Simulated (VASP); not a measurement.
VASP input:

File POSCAR:
```
SnTe
1
    0.0000000000     3.2232000000     3.2232000000
    3.2232000000     0.0000000000     3.2232000000
    3.2232000000     3.2232000000     0.0000000000
Sn Te
1 1
Direct
 -0.0108587739   0.0108587739   0.0263713080
  0.5000000000   0.5000000000   0.5000000000
```

**KPOINTS**
```
Automatic mesh
0
Gamma
6 6 6
0 0 0
```

**INCAR**
```
SYSTEM = SnTe
PREC = Accurate
ENCUT = 400
EDIFF = 1E-6
NELM = 100
ALGO = Normal
LREAL = .FALSE.
LASPH = .TRUE.
ISMEAR = 0
SIGMA = 0.05
GGA = PE
LMAXMIX = 4
LWAVE = .FALSE.
LCHARG = .FALSE.
ISIF = 2
IBRION = 2
NSW = 2
EDIFFG = -0.01
```

POTCAR, in this order: Sn_d Te (PBE.64 set). Program: vasp_std.

Output of the run:

### standard output
```
 POSCAR found type information on POSCAR SnTe
 POSCAR found :  2 types and       2 ions
 Reading from existing POTCAR
 Reading from existing POTCAR
 LDA part: xc-table for (Slater+PW92), standard interpolation
 POSCAR, INCAR and KPOINTS ok, starting setup
 WAVECAR not read
 entering main loop
       N       E                     dE             d eps       ncg     rms          rms(c)
DAV:   1     0.109006356009E+03    0.10901E+03   -0.84608E+03  1904   0.139E+03
DAV:   2     0.143446189203E+01   -0.10757E+03   -0.10571E+03  2054   0.321E+02
DAV:   3    -0.740055241638E+01   -0.88350E+01   -0.87556E+01  2444   0.910E+01
DAV:   4    -0.762854790453E+01   -0.22800E+00   -0.22793E+00  2176   0.160E+01
DAV:   5    -0.763776862028E+01   -0.92207E-02   -0.92205E-02  2624   0.300E+00    0.409E+00
DAV:   6    -0.756665030329E+01    0.71118E-01   -0.18288E-01  2296   0.308E+00    0.261E+00
DAV:   7    -0.756752802662E+01   -0.87772E-03   -0.59481E-02  2358   0.134E+00    0.885E-01
DAV:   8    -0.756824831188E+01   -0.72029E-03   -0.72823E-03  2060   0.790E-01    0.169E-01
DAV:   9    -0.756836614734E+01   -0.11784E-03   -0.64295E-04  2404   0.254E-01    0.401E-02
DAV:  10    -0.756838813680E+01   -0.21989E-04   -0.83380E-05  2012   0.751E-02    0.253E-02
DAV:  11    -0.756839736052E+01   -0.92237E-05   -0.30111E-05  2024   0.422E-02    0.179E-02
DAV:  12    -0.756839726413E+01    0.96390E-07   -0.17373E-06  2106   0.842E-03
   1 F= -.75683973E+01 E0= -.75683941E+01  d E =-.756840E+01
 curvature:   0.00 expect dE= 0.000E+00 dE for cont linesearch  0.000E+00
 trial: gam= 0.00000 g(F)=  0.232E-03 g(S)=  0.000E+00 ort = 0.000E+00 (trialstep = 0.100E+01)
 search vector abs. value=  0.232E-03
 bond charge predicted
       N       E                     dE             d eps       ncg     rms          rms(c)
DAV:   1    -0.756855015949E+01   -0.15280E-03   -0.30466E-02  2210   0.120E+00    0.315E-02
DAV:   2    -0.756862400445E+01   -0.73845E-04   -0.75080E-04  2586   0.255E-01    0.103E-02
DAV:   3    -0.756862456502E+01   -0.56057E-06   -0.57933E-06  2302   0.235E-02
   2 F= -.75686246E+01 E0= -.75686224E+01  d E =-.227301E-03
 ZBRENT: can't locate minimum, use default step
 trial-energy change:   -0.000227  1 .order   -0.000224   -0.000232   -0.000216
 step:   4.0000(harm= 14.1534)  dis= 0.00918  next Energy=    -7.570040 (dE=-0.164E-02)
```

File OUTCAR:
```
------------------------ aborting loop because EDIFF is reached ----------------------------------------
  FORCE on cell =-STRESS in cart. coord.  units (eV):
  Direction    XX          YY          ZZ          XY          YZ          ZX
  --------------------------------------------------------------------------------------
  Total       -0.1152035     -0.2452084     -0.2706617      0.0357414      0.0000000      0.0000000
  in kB       -2.7560325     -5.8661632     -6.4750868      0.8550470      0.0000000      0.0000000
  external PRESSURE =      -5.0324275 kB  Pullay stress =       0.0000000 kB
  volume of cell :       66.97
      direct lattice vectors                 reciprocal lattice vectors
     0.000000000  3.223200000  3.223200000    -0.155125341  0.155125341  0.155125341
     3.223200000  0.000000000  3.223200000     0.155125341 -0.155125341  0.155125341
     3.223200000  3.223200000  0.000000000     0.155125341  0.155125341 -0.155125341
 POSITION                                       TOTAL-FORCE (eV/Angst)
 -----------------------------------------------------------------------------------
      0.12230      3.27377      3.22320         0.044274      0.010824      0.000000
      3.22090      3.22263      3.22320        -0.044274     -0.010824      0.000000
 -----------------------------------------------------------------------------------
    total drift:                               -0.001687     -0.000109     -0.000002
  FREE ENERGIE OF THE ION-ELECTRON SYSTEM (eV)
  ---------------------------------------------------
  free  energy   TOTEN  =        -7.5686245650 eV

  energy  without entropy=       -7.5686201411  energy(sigma->0) =       -7.56862235
```
(Selected blocks of OUTCAR.)

### Question
Read the log: what went wrong, and how is it fixed?

### Answer
The cause: NSW is too small for the relaxation to finish. The run did not converge; its last values are not results. Against the sound run, the energy per atom (σ→0) goes up by 0.001 eV/atom; the pressure drops by 0.17 GPa; the largest force rises by 0.040 eV/Å; the band gap decreases by 0.10 eV. To mend it, set NSW = 40.

The mended run (PBE GGA, plane waves, VASP's PBE PAW potentials (set 64)) converges, and its OSZICAR ends with
```
   5 F= -.75700492E+01 E0= -.75700492E+01  d E =-.165193E-02
```

The compound is SnTe in the rock salt structure, which distorts at low temperature. In the starting cell atoms are displaced from their ideal sites.
